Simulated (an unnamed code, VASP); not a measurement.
# MoSe2: VASP beside the unnamed code, part 2 of 2

Wanted: the spread between two codes on one cell, functional and k mesh. The cell is generated by rule, not measured, and may not be a known phase. Of the first pair: The structure shown is the start of the unnamed-code relaxation below; VASP solves that cell, so the two are compared at the walk's first step.

VASP 6.6.1 and the unnamed code.

So far: Starting point; the unnamed code: relaxation, PBE with D3(BJ); VASP: single point, PBE with D3(BJ), start cell, pair 1.

### Step 4. Differences

Known differences besides the potentials themselves: fixed occupations in the unnamed code, narrow Gaussian smearing in VASP; the data sets hold 138 valence electrons in the unnamed code (on its default PAW (the set named soft_2) files) and 78 in VASP; the cutoff is 420 eV in the unnamed code and 400 eV in VASP. Total energies have different zeros and are not compared.

Forces (eV/Å; atoms numbered as in POSCAR):

| atom | unnamed code x, y, z | VASP x, y, z |
| --- | --- | --- |
| Se1 | 0.000, 0.000, -0.352 | 0.000, 0.000, -0.394 |
| Se2 | 0.000, 0.000, 0.375 | 0.000, 0.000, 0.417 |
| Se3 | 0.000, 0.000, -0.352 | 0.000, 0.000, -0.394 |
| Se4 | 0.000, 0.000, 0.375 | 0.000, 0.000, 0.417 |
| Se5 | 0.000, 0.000, -0.352 | 0.000, 0.000, -0.394 |
| Se6 | 0.000, 0.000, 0.375 | 0.000, 0.000, 0.417 |
| Mo7 | 0.000, 0.000, -0.023 | 0.000, 0.000, -0.023 |
| Mo8 | 0.000, 0.000, -0.023 | 0.000, 0.000, -0.023 |
| Mo9 | 0.000, 0.000, -0.023 | 0.000, 0.000, -0.023 |

The forces differ by 20 meV/Å r.m.s., which is 10.4 % of the r.m.s. force of 0.191 eV/Å (both taken over all components).

### Step 5. The unnamed code: relaxation, PBE with D3(BJ)

This run makes the geometry at which the two programs are then compared. The cell compared in this pair holds 173.71 Å³, against 175.83 Å³ for the pair before.

The structure compared here is the end of the unnamed-code relaxation.

This is the run of step 2 again, met here at its other cell.

### Step 6. VASP: single point, PBE with D3(BJ), cell relaxed in part, pair 2

The same cell, functional and mesh now go to VASP, with its own data sets.

File INCAR:

```
SYSTEM = MoSe2
PREC = Accurate
ENCUT = 500
EDIFF = 1E-06
NELM = 120
ISMEAR = 0
SIGMA = 0.01
LREAL = .FALSE.
ALGO = Normal
GGA = PE
IVDW = 12
NBANDS = 48
LASPH = .TRUE.
LORBIT = 11
LWAVE = .FALSE.
LCHARG = .FALSE.
ISIF = 2
GGA_COMPAT = .FALSE.
EFERMI = MIDGAP
KPAR = 2
```

File POSCAR:

```
MoSe2
1.0
    3.2350000000      0.0000000000      0.0000000000
   -1.6175000000      2.8015921812      0.0000000000
    0.0000000000      0.0000000000     19.1664401795
Se Mo
6 3
Direct
    0.3333333333      0.6666666667      0.9980050306
    0.3333333333      0.6666666667      0.1741958881
    0.0000000000      0.0000000000      0.3313383639
    0.0000000000      0.0000000000      0.5075292215
    0.6666666667      0.3333333333      0.6646716973
    0.6666666667      0.3333333333      0.8408625548
    0.0000000000      0.0000000000      0.0860465040
    0.6666666667      0.3333333333      0.4193798373
    0.3333333333      0.6666666667      0.7527131706
```

File KPOINTS:

```
Automatic mesh
0
Gamma
8 8 2
0 0 0
```

Potentials, in the order of the species: Se and Mo_sv (PBE family, release 64).

Command:

```sh
$ mpirun -np 2 vasp_std
```

Numbers of over 12 decimals in the logs are rounded to 6 here.

What it wrote:

```text
[... set-up lines as in an earlier step ...]
 entering main loop
       N       E                     dE             d eps       ncg     rms          rms(c)
DAV:   1     0.697570867615E+03    0.69757E+03   -0.42121E+04  2096   0.148E+03
DAV:   2    -0.197252397262E+02   -0.71730E+03   -0.69365E+03  2344   0.383E+02
DAV:   3    -0.613684143032E+02   -0.41643E+02   -0.40874E+02  2424   0.802E+01
DAV:   4    -0.623119929960E+02   -0.94358E+00   -0.93820E+00  2368   0.113E+01
[...]
DAV:  13    -0.595515214667E+02   -0.17882E-04   -0.96360E-05  2312   0.433E-02    0.114E-02
DAV:  14    -0.595515235552E+02   -0.20885E-05   -0.62103E-06  2168   0.963E-03    0.403E-03
DAV:  15    -0.595515238670E+02   -0.31183E-06   -0.19670E-06  1776   0.636E-03
   1 F= -.63963021E+02 E0= -.63963021E+02  d E =0.000000E+00
```

OUTCAR, selected parts (step 6):

```text
 Edisp (eV)   -4.41150

  Total       3.86614     3.86614     0.34541     0.00000     0.00000    -0.00000
  in kB      35.65882    35.65882     3.18587     0.00000     0.00000    -0.00000
  external pressure =       24.83 kB  Pullay stress =        0.00 kB

 POSITION                                       TOTAL-FORCE (eV/Angst)
 -----------------------------------------------------------------------------------
     -0.00000      1.86773     19.12820        -0.000000     -0.000000     -0.033799
     -0.00000      1.86773      3.33872         0.000000     -0.000000      0.037838
      0.00000      0.00000      6.35058        -0.000000     -0.000000     -0.033799
      0.00000      0.00000      9.72753         0.000000     -0.000000      0.037838
      1.61750      0.93386     12.73939         0.000000     -0.000000     -0.033799
      1.61750      0.93386     16.11634         0.000000     -0.000000      0.037838
      0.00000      0.00000      1.64921        -0.000000      0.000000     -0.004039
      1.61750      0.93386      8.03802        -0.000000      0.000000     -0.004039
     -0.00000      1.86773     14.42683        -0.000000      0.000000     -0.004039
 -----------------------------------------------------------------------------------
    total drift:                                0.000000     -0.000000     -0.000164

  FREE ENERGIE OF THE ION-ELECTRON SYSTEM (eV)
  ---------------------------------------------------
  free  energy   TOTEN  =       -63.9630213917 eV

  energy  without entropy=      -63.9630213917  energy(sigma->0) =      -63.96302139

[... 1 part as in an earlier step ...]

[... 2 further parts left out ...]
[key lines of the parts left out:]
E-fermi :   7.3650
```

The run ends at a pressure of 2.48 GPa, with forces up to 0.038 eV/Å.

### Step 7. Differences

What differs besides the data sets and the points named for the pairs above, as far as they apply: the data sets hold 138 valence electrons in the unnamed code (on its default PAW (the set named soft_2) files) and 78 in VASP; the cutoff is 420 eV in the unnamed code and 500 eV in VASP; the unnamed code's pressure holds a Pulay correction, VASP's none. Total energies have different zeros and are not compared.

Compared:

| quantity | unnamed code | VASP | difference |
| --- | --- | --- | --- |
| pressure (GPa) | 2.20 | 2.48 | -0.28 |
| gap on the k mesh (eV) | 0.910 | 0.906 | +0.004 |

The largest component of a force difference here is 38 meV/Å. A gap on the mesh is an upper bound, since the band edges may lie between its points.

### Step 8. What came out

* r.m.s. force difference (single point, PBE with D3(BJ), start cell, pair 1): 20 meV/Å
* r.m.s. force difference (single point, PBE with D3(BJ), cell relaxed in part, pair 2): 18 meV/Å

The r.m.s. force difference is 20 meV/Å (single point, PBE with D3(BJ), start cell, pair 1), beyond the 12 meV/Å picked in this series as the mark of a large difference. The data sets hold unlike numbers of valence electrons (138 in the unnamed code and 78 in VASP), so part of the differences may come from the potentials. What causes the difference of the single point, PBE with D3(BJ), start cell, pair 1 pair stays open here. What causes the difference of the single point, PBE with D3(BJ), cell relaxed in part, pair 2 pair stays open here. How closely two codes agree says nothing of how well the functional describes the real material.

[Lines on the potential files, build, host, timing and source positions are cut from VASP's logs without a mark.]

[Logs are printed without paths, hosts, clocks, repeated set-up lines and the standing remarks that a program may print on its own settings, such as how far it seeks lower states.]

[Hosts, paths, dates, database ids (printed as entryN), source tags and the programs' standing remarks are cut or masked in the printed files.]

[VASP runs that did not converge can be left out without a line of their own.]
